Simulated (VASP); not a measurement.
# VASP 6.6.1 run: CaTlCl$_{3}$

INCAR

```
NBANDS = 30
LREAL = .FALSE.
ENCUT = 520
ISIF = 2
IBRION = -1
ISMEAR = -1
LWAVE = .FALSE.
EDIFF = 1E-7
LCHARG = .FALSE.
SIGMA = 0.02
BMIX = 0.0001
GGA = PE
AMIX = 2
LASPH = .TRUE.
NELM = 50
NSW = 0
PREC = Accurate
IMIX = 1
```

KPOINTS

```
KPOINTS created by Atomic Simulation Environment
0
Gamma
6 6 6
0 0 0
```

POSCAR

```
Tl Ca Cl
 1.0000000000000000
     5.1750413321000002    0.0000000000000000    0.0000000000000000
     0.0000000000000000    5.1750413321000002    0.0000000000000000
     0.0000000000000000    0.0000000000000000    5.1750413321000002
 Tl  Ca  Cl
   1   1   3
Cartesian
  0.0000000000000000  0.0000000000000000  0.0000000000000000
  2.5875206660500001  2.5875206660500001  2.5875206660500001
  2.5875206660500001  2.5875206660500001  0.0000000000000000
  2.5875206660500001  0.0000000000000000  2.5875206660500001
  0.0000000000000000  2.5875206660500001  2.5875206660500001
```

The recommended PBE PAW datasets give the neutral cell 44 valence electrons.

Command

```
mpirun -np 1 vasp_std
```

OSZICAR

```
N       E                     dE             d eps       ncg     rms          rms(c)
DAV:   1     0.347473989028E+03    0.34747E+03   -0.21354E+04  1200   0.133E+03
DAV:   2     0.566458796994E+01   -0.34181E+03   -0.33280E+03  1524   0.321E+02
DAV:   3    -0.186997628255E+02   -0.24364E+02   -0.24225E+02  1670   0.792E+01
DAV:   4    -0.197110816228E+02   -0.10113E+01   -0.10095E+01  2014   0.125E+01
DAV:   5    -0.197315830658E+02   -0.20501E-01   -0.20500E-01  1646   0.138E+00    0.533E+00
DAV:   6    -0.299736902697E+02   -0.10242E+02   -0.65594E+01  1326   0.325E+01    0.168E+01
DAV:   7    -0.409183663469E+03   -0.37921E+03   -0.24007E+03  1990   0.142E+02    0.144E+02
DAV:   8    -0.120768703947E+05   -0.11668E+05   -0.10961E+05  2400   0.816E+02    0.111E+03
DAV:   9    -0.484553305240E+05   -0.36378E+05   -0.35280E+05  2360   0.281E+03    0.221E+03
DAV:  10    -0.104467299731E+06   -0.56012E+05   -0.53134E+05  2352   0.325E+03    0.325E+03
DAV:  11    -0.184080330139E+06   -0.79613E+05   -0.77545E+05  2400   0.514E+03    0.425E+03
DAV:  12    -0.287146189794E+06   -0.10307E+06   -0.98716E+05  2368   0.566E+03    0.528E+03
DAV:  13    -0.414048659793E+06   -0.12690E+06   -0.12396E+06  2400   0.745E+03    0.631E+03
```

Standard output (part)

```
POSCAR found type information on POSCAR TlCaCl
 POSCAR found :  3 types and       5 ions
 LDA part: xc-table for (Slater+PW92), standard interpolation
 POSCAR, INCAR and KPOINTS ok, starting setup
 WAVECAR not read
 entering main loop
|     EEEEEEE  RRRRRR   RRRRRR   OOOOOOO  RRRRRR      ###     ###     ###     |
|     E        R     R  R     R  O     O  R     R     ###     ###     ###     |
|     E        R     R  R     R  O     O  R     R     ###     ###     ###     |
|     EEEEE    RRRRRR   RRRRRR   O     O  RRRRRR       #       #       #      |
|     E        R    R   R    R   O     O  R    R      ###     ###     ###     |
|     EEEEEEE  R     R  R     R  OOOOOOO  R     R     ###     ###     ###     |
|     ERROR FEXCP: supplied Exchange-correletion table                        |
|      is too small, maximal index : 4352                                     |
|       ---->  I REFUSE TO CONTINUE WITH THIS SICK JOB ... BYE!!! <----       |
```

VASP stopped with an error.

Question: Why shouldn't this run be trusted?

Answer: Mixing far too strong. VASP stopped with an error.

Run time: the VASP run behind this (5 atoms in its input) lasted 72 s of wall time on one MPI rank of Intel Xeon Platinum 8488C. The host was shared, so the time is rough.
